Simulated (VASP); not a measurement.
# NaCr (Pm-3m) in VASP: notebook

Aim: see how the results for NaCr move with the level of theory and the settings. Levels: r2SCAN+D3(BJ)+U, PBEsol+U, r2SCAN. Tasks: electron localisation function, single point, phonons.

Program: VASP 6.6.1. These are calculated values, not measurements. Logs are shortened: lines on timing, memory, paths and dates and some standing lists are left out, and cuts for length are marked.

### 1 Starting point

The structure is cubic, space group Pm-3m (No. 221). Conventional cell: a = 3.264 Å, b = 3.264 Å, c = 3.264 Å, α = 90.00°, β = 90.00°, γ = 90.00°. Around Na (site symmetry m-3m) lie 8 Cr at 2.83 Å. Around Cr (site symmetry m-3m) lie 8 Na at 2.83 Å.

The cell was built by a generator and needn't be a form met in nature.

### 2 Electron localisation function, r2SCAN+D3(BJ)+U, collinear spin, ferromagnetic start

File INCAR:

```
PREC = Accurate
ENCUT = 450
EDIFF = 1E-6
ISMEAR = -1
SIGMA = 0.02
LREAL = False
LASPH = True
NELM = 150
ALGO = Conjugate
ISIF = 2
LWAVE = False
LCHARG = True
ISPIN = 2
MAGMOM = 0 3
LORBIT = 11
LMAXMIX = 4
LDAU = True
LDAUTYPE = 2
LDAUL = -1 2
LDAUU = 0 4
LDAUJ = 0 0
LDAUPRINT = 1
METAGGA = R2SCAN
LMIXTAU = True
IVDW = 12
VDW_S6 = 1.0
VDW_S8 = 0.78981345
VDW_A1 = 0.49484001
VDW_A2 = 5.73083694
LELF = True
AMIX = 0.2
BMIX = 1E-4
AMIX_MAG = 0.8
BMIX_MAG = 1E-4
```

File KPOINTS:

```
Automatic mesh
0
Gamma
  8 8 8
```

File POSCAR:

```
NaCr
3.2638
    1.000009997549      0.000000000000      0.000000000000
    0.000000000000      1.000009997549      0.000000000000
    0.000000000000      0.000000000000      1.000009997549
Na Cr
1 1
Direct
    0.5000000000      0.5000000000      0.5000000000
    0.0000000000      0.0000000000      0.0000000000
```

Potentials or basis: VASP PAW PBE potentials, release 64 (Na_pv, Cr_pv).

Launch:

```sh
> cat potpaw_PBE.64/Na_pv/POTCAR potpaw_PBE.64/Cr_pv/POTCAR > POTCAR
> mpirun -np 1 vasp_std > vasp.out
```

OUTCAR:

```text
PREC = Accurate
   ENCUT = 450
   EDIFF = 1E-6
   ISMEAR = -1
   LREAL = False
   LASPH = True
   NELM = 150
   ISIF = 2
   ISPIN = 2
   LORBIT = 11
   METAGGA = R2SCAN
   IVDW = 12
   AMIX = 0.2
   AMIX_MAG = 0.8
 IVDW          = 12

 ion  position               nearest neighbor table
   1  0.500  0.500  0.500-   2 2.83   2 2.83   2 2.83   2 2.83   2 2.83   2 2.83   2 2.83   2 2.83

   2  0.000  0.000  0.000-   1 2.83   1 2.83   1 2.83   1 2.83   1 2.83   1 2.83   1 2.83   1 2.83

  LATTYP: Found a simple cubic cell.
 ALAT       =     3.2638326300

  Lattice vectors:

 A1 = (   3.2638326300,   0.0000000000,   0.0000000000)
 A2 = (   0.0000000000,   3.2638326300,   0.0000000000)
 A3 = (   0.0000000000,   0.0000000000,   3.2638326300)

Analysis of symmetry for initial positions (statically):
=====================================================================
 Subroutine PRICEL returns:
 Original cell was already a primitive cell.

 Routine SETGRP: Setting up the symmetry group for a
 simple cubic supercell.

 Subroutine GETGRP returns: Found 48 space group operations
 (whereof 48 operations were pure point group operations)
 out of a pool of 48 trial point group operations.

The static configuration has the point symmetry O_h .

Analysis of symmetry for dynamics (positions and initial velocities):
=====================================================================
 Subroutine PRICEL returns:
 Original cell was already a primitive cell.

 Routine SETGRP: Setting up the symmetry group for a
 simple cubic supercell.

 Subroutine GETGRP returns: Found 48 space group operations
 (whereof 48 operations were pure point group operations)
 out of a pool of 48 trial point group operations.

The dynamic configuration has the point symmetry O_h .

Analysis of structural, dynamic, and magnetic symmetry:
=====================================================================
 Subroutine PRICEL returns:
 Original cell was already a primitive cell.

 Routine SETGRP: Setting up the symmetry group for a
 simple cubic supercell.

 Subroutine GETGRP returns: Found 48 space group operations
 (whereof 48 operations were pure point group operations)
 out of a pool of 48 trial point group operations.

The overall configuration has the point symmetry O_h .

 Subroutine INISYM returns: Found 48 space group operations
 (whereof 48 operations are pure point group operations),
 and found     1 'primitive' translations

----------------------------------------------------------------------------------------

                                     Primitive cell

  volume of cell :      34.7683

  direct lattice vectors                    reciprocal lattice vectors
     3.263832630  0.000000000  0.000000000     0.306388260  0.000000000  0.000000000
     0.000000000  3.263832630  0.000000000     0.000000000  0.306388260  0.000000000
     0.000000000  0.000000000  3.263832630     0.000000000  0.000000000  0.306388260

  length of vectors
     3.263832630  3.263832630  3.263832630     0.306388260  0.306388260  0.306388260

  position of ions in fractional coordinates (direct lattice)
     0.500000000  0.500000000  0.500000000
     0.000000000  0.000000000  0.000000000

  ion indices of the primitive-cell ions
   primitive index   ion index
                 1           1
                 2           2

----------------------------------------------------------------------------------------

 KPOINTS: Automatic mesh

Automatic generation of k-mesh.
 Grid dimensions read from file:
 generate k-points for:    8    8    8

 Generating k-lattice:

  Cartesian coordinates                     Fractional coordinates (reciprocal lattice)
     0.038298532  0.000000000  0.000000000     0.125000000  0.000000000  0.000000000
     0.000000000  0.038298532  0.000000000     0.000000000  0.125000000  0.000000000
     0.000000000  0.000000000  0.038298532     0.000000000  0.000000000  0.125000000

  Length of vectors
     0.038298532  0.038298532  0.038298532

  Shift w.r.t. Gamma in fractional coordinates (k-lattice)
     0.000000000  0.000000000  0.000000000

 Subroutine IBZKPT returns following result:
 ===========================================

 Found     35 irreducible k-points:

 Following reciprocal coordinates:
            Coordinates               Weight
  0.000000  0.000000  0.000000      1.000000
  0.125000  0.000000  0.000000      6.000000
  0.250000  0.000000  0.000000      6.000000
  0.375000  0.000000  0.000000      6.000000
  0.500000  0.000000  0.000000      3.000000
  0.125000  0.125000  0.000000     12.000000
[... 16 lines left out ...]
  0.375000  0.375000  0.125000     24.000000
  0.500000  0.375000  0.125000     24.000000
 [... further k-points ...]
   k-points           NKPTS =     35   k-points in BZ     NKDIM =     35   number of bands    NBANDS=     15
   number of dos      NEDOS =    301   number of ions     NIONS =      2
   total plane-waves  NPLWV =  13824
   dimension x,y,z NGX =    24 NGY =   24 NGZ =   24
   dimension x,y,z NGXF=    48 NGYF=   48 NGZF=   48
   ions per type =               1   1
   NGX,Y,Z   is equivalent  to a cutoff of  12.22, 12.22, 12.22 a.u.
   NGXF,Y,Z  is equivalent  to a cutoff of  24.45, 24.45, 24.45 a.u.
 SYSTEM =  unknown system
   PREC   = accura    normal or accurate (medium, high low for compatibility)
   ISTART =      0    job   : 0-new  1-cont  2-samecut
   ICHARG =      2    charge: 1-file 2-atom 10-const
   ISPIN  =      2    spin polarized calculation?
   LNONCOLLINEAR =      F non collinear calculations
   LSORBIT =      F    spin-orbit coupling
   LASPH  =      T    aspherical Exc in radial PAW
   ENCUT  =  450.0 eV  33.07 Ry    5.75 a.u.   5.65  5.65  5.65*2*pi/ulx,y,z
   NELM   =    150;   NELMIN=  2; NELMDL= -5     # of ELM steps
   EDIFF  = 0.1E-05   stopping-criterion for ELM
   LREAL  =      F    real-space projection
   EDIFFG = 0.1E-04   stopping-criterion for IOM
   NSW    =      0    number of steps for IOM
   IBRION =     -1    ionic relax: 0-MD 1-quasi-New 2-CG
   NFREE  =      0    steps in history (QN), initial steepest desc. (CG)
   ISIF   =      2    stress and relaxation
   ISYM   =      2    0-nonsym 1-usesym 2-fastsym
   POTIM  = 0.5000    time-step for ionic-motion
   TEBEG  =    0.0;   TEEND  =   0.0 temperature during run
   PSTRESS=    0.0 pullay stress
   NELECT =      19.0000    total number of electrons
   NUPDOWN=      -1.0000    fix difference up-down
   EMIN   =  10.00;   EMAX   =-10.00  energy-range for DOS
   EFERMI =   0.00;   METHOD = LEGACY
   ISMEAR =    -1;   SIGMA  =   0.02  broadening in eV -4-tet -1-fermi 0-gaus
   EFERMI_NEDOS =   21; number of points for ismear=-14 and -15
   IALGO  =     58    algorithm
   IMIX   =      4    mixing-type and parameters
     AMIX     =   0.20;   BMIX     =  0.00
     AMIX_MAG =   0.80;   BMIX_MAG =  0.00
  volume/ion in A,a.u.               =      17.38       117.31
  Fermi-wavevector in a.u.,A,eV,Ry     =   1.338438  2.529280 24.373686  1.791415
  Thomas-Fermi vector in A             =   2.466908
   LORBIT       =     11    0 simple, 1 ext, 2 COOP (PROOUT), +10 PAW based schemes
 LDA+U is selected, type is set to LDAUTYPE =  2
   angular momentum for each species LDAUL =    -1    2
   U (eV)           for each species LDAUU =   0.0  4.0
   J (eV)           for each species LDAUJ =   0.0  0.0
   METAGGA = R2SCAN    functional components
   LHFCALC =     F    Hartree Fock is set to
   AEXX    =    0.0000 exact exchange contribution
   IVDW    =    12    specifies the selected vdW correction
   LEPSILON=     F    determine dielectric tensor
   LRPA    =     F    only Hartree local field effects (RPA)
 spin polarized calculation
  energy-cutoff  :      450.00
  volume of cell :       34.77
 maximum number of plane-waves:       770
 NGX is ok and might be reduce to    24
   NGX = 11   NGY = 11   NGZ = 11

atom =   2  type =  2  l = 2

 onsite density matrix

spin component  1

  0.8826 -0.0000  0.0000  0.0000  0.0000
 -0.0000  0.8826  0.0000  0.0000 -0.0000
  0.0000  0.0000  0.8158 -0.0000  0.0000
  0.0000  0.0000 -0.0000  0.8826  0.0000
  0.0000 -0.0000  0.0000  0.0000  0.8158

spin component  2

  0.0049 -0.0000  0.0000  0.0000  0.0000
 -0.0000  0.0049 -0.0000  0.0000 -0.0000
  0.0000 -0.0000  0.0052 -0.0000  0.0000
  0.0000  0.0000 -0.0000  0.0049  0.0000
  0.0000 -0.0000  0.0000  0.0000  0.0052

 occupancies and eigenvectors

  o =  0.0049  v =  0.0000  0.0000  0.0000  0.0000  0.0000  0.9980  0.0048 -0.0000 -0.0629 -0.0000      0.0000  0.0000  0.0000  0.0000  0.0000  0.0000  0.0000  0.0000  0.0000  0.0000
  o =  0.0049  v =  0.0000  0.0000  0.0000  0.0000  0.0000  0.0629  0.0013  0.0000  0.9980 -0.0000      0.0000  0.0000  0.0000  0.0000  0.0000  0.0000  0.0000  0.0000  0.0000  0.0000
  o =  0.0049  v =  0.0000  0.0000  0.0000  0.0000  0.0000 -0.0049  1.0000  0.0000 -0.0010  0.0000      0.0000  0.0000  0.0000  0.0000  0.0000  0.0000  0.0000  0.0000  0.0000  0.0000
  o =  0.0052  v =  0.0000  0.0000  0.0000  0.0000  0.0000 -0.0000  0.0000  0.0929 -0.0000 -0.9957      0.0000  0.0000  0.0000  0.0000  0.0000  0.0000  0.0000  0.0000  0.0000  0.0000
  o =  0.0052  v =  0.0000  0.0000  0.0000  0.0000  0.0000  0.0000 -0.0000  0.9957 -0.0000  0.0929      0.0000  0.0000  0.0000  0.0000  0.0000  0.0000  0.0000  0.0000  0.0000  0.0000
  o =  0.8158  v =  0.0000 -0.0000 -0.2296  0.0000  0.9733  0.0000  0.0000  0.0000  0.0000  0.0000      0.0000  0.0000  0.0000  0.0000  0.0000  0.0000  0.0000  0.0000  0.0000  0.0000
  o =  0.8158  v =  0.0000  0.0000  0.9733 -0.0000  0.2296  0.0000  0.0000  0.0000  0.0000  0.0000      0.0000  0.0000  0.0000  0.0000  0.0000  0.0000  0.0000  0.0000  0.0000  0.0000
  o =  0.8826  v =  1.0000  0.0000  0.0000  0.0000  0.0000  0.0000  0.0000  0.0000  0.0000  0.0000      0.0000  0.0000  0.0000  0.0000  0.0000  0.0000  0.0000  0.0000  0.0000  0.0000
  o =  0.8826  v =  0.0000  0.5420 -0.0000  0.8404 -0.0000  0.0000  0.0000  0.0000  0.0000  0.0000      0.0000  0.0000  0.0000  0.0000  0.0000  0.0000  0.0000  0.0000  0.0000  0.0000
  o =  0.8826  v =  0.0000  0.8404 -0.0000 -0.5420 -0.0000  0.0000  0.0000  0.0000  0.0000  0.0000      0.0000  0.0000  0.0000  0.0000  0.0000  0.0000  0.0000  0.0000  0.0000  0.0000

 number of electron      18.9999970 magnetization       5.0999255

 Free energy of the ion-electron system (eV)
  ---------------------------------------------------
  ext. energy  EPLUGINS =         0.00000000
  ---------------------------------------------------
  free energy    TOTEN  =       -14.85072075 eV

  energy without entropy =      -14.84961807  energy(sigma->0) =      -14.85016941

 E-fermi :   5.1136     XC(G=0): -10.7518

 val. band max:        5.0542889263   @ k =   0.5000   0.2500   0.2500
 cond. band min:       5.1177864971   @ k =   0.5000   0.2500   0.2500
 fundamental gap:      0.0634975708
 Fermi energy:         5.1136020563

 spin component 1

 k-point     1 :       0.0000    0.0000    0.0000
  band No.  band energies     occupation
      1     -40.1870      1.00000
      2     -40.1870      1.00000
      3     -40.1870      1.00000
      4     -20.1801      1.00000
      5     -20.1801      1.00000
      6     -20.1801      1.00000
      7      -1.8304      1.00000
      8       1.6684      1.00000
      9       1.6684      1.00000
     10       3.0344      1.00000
     11       3.0344      1.00000
     12       3.0344      1.00000
     13       8.1268      0.00000
     14      12.7650      0.00000
     15      12.7650      0.00000
[... 833 lines left out ...]
 k-point    24 :       0.5000    0.3750    0.1250
  band No.  band energies     occupation
      1     -34.8173      1.00000
      2     -34.8088      1.00000
      3     -34.7685      1.00000
      4     -20.2175      1.00000
      5     -20.2021      1.00000
      6     -20.1341      1.00000
      7       5.3936      0.00000
      8       5.4210      0.00000
      9       7.6997      0.00000
     10       8.0726      0.00000
     11      10.4902      0.00000
     12      10.5389      0.00000
     13      12.4688      0.00000
     14      13.3174      0.00000
     15      15.6503      0.00000

 [... further k-points ...]

------------------------ aborting loop because EDIFF is reached ----------------------------------------

 Edisp (eV)   -0.30002

 E8    (eV) :    -0.1114

  FORCE on cell =-STRESS in cart. coord.  units (eV):
  Direction    XX          YY          ZZ          XY          YZ          ZX
  --------------------------------------------------------------------------------------
  -------------------------------------------------------------------------------------
  Total       3.83888     3.83888     3.83888     0.00000     0.00000    -0.00000
  in kB     176.90157   176.90157   176.90157     0.00000     0.00000    -0.00000
  external pressure =      176.90 kB  Pullay stress =        0.00 kB

 VOLUME and BASIS-vectors are now :
 -----------------------------------------------------------------------------
  energy-cutoff  :      450.00
  volume of cell :       34.77
      direct lattice vectors                 reciprocal lattice vectors
     3.263832630  0.000000000  0.000000000     0.306388260  0.000000000  0.000000000
     0.000000000  3.263832630  0.000000000     0.000000000  0.306388260  0.000000000
     0.000000000  0.000000000  3.263832630     0.000000000  0.000000000  0.306388260

 POSITION                                       TOTAL-FORCE (eV/Angst)
 -----------------------------------------------------------------------------------
      1.63192      1.63192      1.63192         0.000000      0.000000      0.000000
      0.00000      0.00000      0.00000         0.000000      0.000000      0.000000
 -----------------------------------------------------------------------------------
    total drift:                                0.000000      0.000000     -0.000000

  FREE ENERGIE OF THE ION-ELECTRON SYSTEM (eV)
  ---------------------------------------------------
  free  energy   TOTEN  =       -15.1507405455 eV

  energy  without entropy=      -15.1496363950  energy(sigma->0) =      -15.15018847

 total charge

# of ion       s       p       d       tot
------------------------------------------
    1        0.159   6.029   0.000   6.188
    2        0.370   6.128   4.284  10.781
--------------------------------------------------
tot          0.529  12.157   4.284  16.969

 magnetization (x)

# of ion       s       p       d       tot
------------------------------------------
    1       -0.008   0.026   0.000   0.018
    2        0.085   0.060   4.235   4.380
--------------------------------------------------
tot          0.077   0.086   4.235   4.398
```

It took 3.5 min on 1 thread of Intel Xeon Platinum 8175M at 2.50GHz (Skylake/Cascade Lake), shared host; peak memory 0.2 GiB.

Results:

```
Free energy                                           : -15.1507 eV
Pressure                                              : 17.7 GPa
Band gap on the k mesh                                : none (metal or under the smearing width)
Net moment                                            : 5.10 μB per cell
Site moments                                          : Na +0.02; Cr +4.38 μB
Valence electrons inside the program's atomic spheres : Na 6.19; Cr 10.78
Dispersion energy per atom                            : -0.150 eV
```

Eigenvalues of the final occupation matrices:
| site | spin | trace | eigenvalues |
| --- | --- | --- | --- |
| site 2 d | 1 | 4.28 | 0.82 0.82 0.88 0.88 0.88 |
| site 2 d | 2 | 0.03 | 0.00 0.00 0.00 0.01 0.01 |

Caveat: the PAW data sets were made with another functional, which shifts forces and pressure a little; pairwise dispersion overbinds metals, which lowers pressure and volume; the U is typed as a test and isn't derived for this compound. The state reached can hang on the start; a lower one may exist.

### 3 Single point, PBEsol+U, collinear spin, ferromagnetic start

File run.py:

```python
from ase.calculators.vasp import Vasp
from ase.dft.bandgap import bandgap
from ase.io import read

atoms = read('NaCr.xyz')
atoms.set_initial_magnetic_moments([0.0, 3.0])
calc = Vasp(
    directory='calc',
    xc='pbesol',
    pp='PBE',
    setups='recommended',
    prec='Accurate',
    encut=520,
    ediff=1e-06,
    ismear=0,
    sigma=0.1,
    lreal=False,
    lasph=True,
    nelm=120,
    algo='Normal',
    isif=2,
    lwave=False,
    lcharg=False,
    ispin=2,
    lorbit=11,
    lmaxmix=4,
    ldautype=2,
    ldauprint=1,
    ldau_luj={'Cr': {'L': 2, 'U': 6.2, 'J': 0}},
    kpts=[8, 8, 8],
    gamma=True,
)
atoms.calc = calc

print('energy (eV):', atoms.get_potential_energy())
print('free energy (eV):', atoms.get_potential_energy(force_consistent=True))
print('forces (eV/A):')
print(atoms.get_forces())
print('stress (eV/A^3, Voigt):', atoms.get_stress())
print('Fermi level (eV):', calc.get_fermi_level())
print('moment (muB):', atoms.get_magnetic_moment())
print('site moments (muB):', atoms.get_magnetic_moments())
gap, top, bottom = bandgap(calc)
print('band gap (eV):', gap, 'from (spin, k, band)', top, 'to', bottom)
```

File NaCr.xyz:

```xyz
2
Lattice="3.2638326300 0.0000000000 0.0000000000 0.0000000000 3.2638326300 0.0000000000 0.0000000000 0.0000000000 3.2638326300" Properties=species:S:1:pos:R:3 pbc="T T T"
Na     1.6319163150      1.6319163150      1.6319163150
Cr     0.0000000000      0.0000000000      0.0000000000
```

Potentials or basis: VASP PAW PBE potentials, release 64 (Na_pv, Cr_pv).

Launch:

```sh
> python run.py
```

Run time: 37 s. Hardware: 1 thread of Intel Xeon Platinum 8175M at 2.50GHz (Skylake/Cascade Lake), shared host; peak memory 0.16 GiB.

It converged, with:

| Quantity | Value |
| --- | --- |
| Free energy | -6.3306 eV |
| Pressure | 17.3 GPa |
| Band gap on the k mesh | none (metal or under the smearing width) |
| Net moment | 5.13 μB per cell |
| Site moments | Na +0.03; Cr +4.41 μB |
| Valence electrons inside the program's atomic spheres | Na 6.19; Cr 10.77 |

Levels at points of the mesh, in eV from the Fermi level:
Spin up:
```tsv
k point	band 10	band 11	band 12	band 13	band 14	band 15
(0.00, 0.00, 0.00)	-2.35	-2.35	-2.35	7.23	7.23	7.23
(0.50, 0.00, 0.00)	-2.82	-2.51	-2.29	-0.61	7.34	8.77
(0.50, 0.50, 0.00)	-2.79	-1.57	0.11	0.11	1.73	5.09
(0.50, 0.50, 0.50)	-1.54	-1.54	2.46	2.46	2.46	6.54
```
Spin down:
```csv
k point,band 3,band 4,band 5,band 6,band 7,band 8,band 9,band 10,band 11,band 12
"(0.00, 0.00, 0.00)",-38.77,-24.09,-24.09,-24.09,-5.22,2.99,2.99,6.71,6.71,6.71
"(0.50, 0.00, 0.00)",-38.77,-24.18,-24.08,-24.08,-1.83,-1.39,4.08,5.45,5.45,6.88
"(0.50, 0.50, 0.00)",-38.76,-24.16,-24.16,-24.07,1.14,1.34,1.43,1.43,5.60,5.60
"(0.50, 0.50, 0.50)",-38.81,-24.16,-24.16,-24.16,2.42,2.42,2.42,4.14,4.14,4.14
```

Eigenvalues of the final occupation matrices:
| site | spin | trace | eigenvalues |
| --- | --- | --- | --- |
| site 2 d | 1 | 4.34 | 0.84 0.84 0.89 0.89 0.89 |
| site 2 d | 2 | 0.02 | 0.00 0.00 0.00 0.00 0.00 |

Caveat: the PAW data sets were made with another functional, which shifts forces and pressure a little; the U is typed as a test and isn't derived for this compound. The state reached can hang on the start; a lower one may exist.

[end of part 1 of 2]
